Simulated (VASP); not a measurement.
OSZICAR of a VASP run on HgBr$_{2}$ (sg36):

File OSZICAR:
```
       N       E                     dE             d eps       ncg     rms          rms(c)
DAV:   1     0.355692317596E+03    0.35569E+03   -0.19320E+04  2232   0.115E+03
DAV:   2     0.200310785721E+02   -0.33566E+03   -0.32785E+03  2732   0.281E+02
DAV:   3    -0.112020169296E+02   -0.31233E+02   -0.31041E+02  2636   0.848E+01
DAV:   4    -0.117080235935E+02   -0.50601E+00   -0.50469E+00  2468   0.116E+01
DAV:   5    -0.117169391620E+02   -0.89156E-02   -0.89132E-02  2570   0.142E+00    0.137E+01
DAV:   6    -0.104471480326E+02    0.12698E+01   -0.23150E+00  2756   0.191E+01    0.105E+01
DAV:   7    -0.103926857412E+02    0.54462E-01   -0.13493E+00  2400   0.600E+00    0.582E+00
DAV:   8    -0.103787735684E+02    0.13912E-01   -0.13887E-01  2502   0.299E+00    0.189E+00
DAV:   9    -0.103752720524E+02    0.35015E-02   -0.13747E-02  2390   0.698E-01    0.485E-01
DAV:  10    -0.103753138152E+02   -0.41763E-04   -0.57715E-03  2510   0.675E-01    0.226E-01
DAV:  11    -0.103754562071E+02   -0.14239E-03   -0.57345E-04  2476   0.136E-01    0.905E-02
DAV:  12    -0.103755543314E+02   -0.98124E-04   -0.37151E-04  2618   0.168E-01    0.573E-02
DAV:  13    -0.103755736479E+02   -0.19317E-04   -0.77224E-05  2436   0.546E-02    0.285E-02
DAV:  14    -0.103755729850E+02    0.66290E-06   -0.67752E-06  2514   0.167E-02
   1 F= -.10375573E+02 E0= -.10375573E+02  d E =-.125684E-11  mag=     0.0000     0.0000    -0.0000
       N       E                     dE             ncg
       N       E                     dE             ncg
       N       E                     dE             ncg
       N       E                     dE             ncg
```

Problem. Which electronic solver shows in the log?

Solution. It is blocked Davidson (ALGO = Normal, or the opening steps of other solvers). The INCAR had ALGO = Normal.

Problem. How was spin treated?

Solution. With non-collinear spinors: mag has three components.

Problem. Can the final energy be trusted as converged?

Solution. The calculation finished and met its thresholds. It stopped with EDIFF = 1E-6, NELM = 100 (PBE GGA with spin-orbit coupling, plane waves, VASP's PBE PAW potentials (set 64)).

The compound is HgBr2 in the sg36 structure. It was relaxed first, which changed the volume by +27 %.
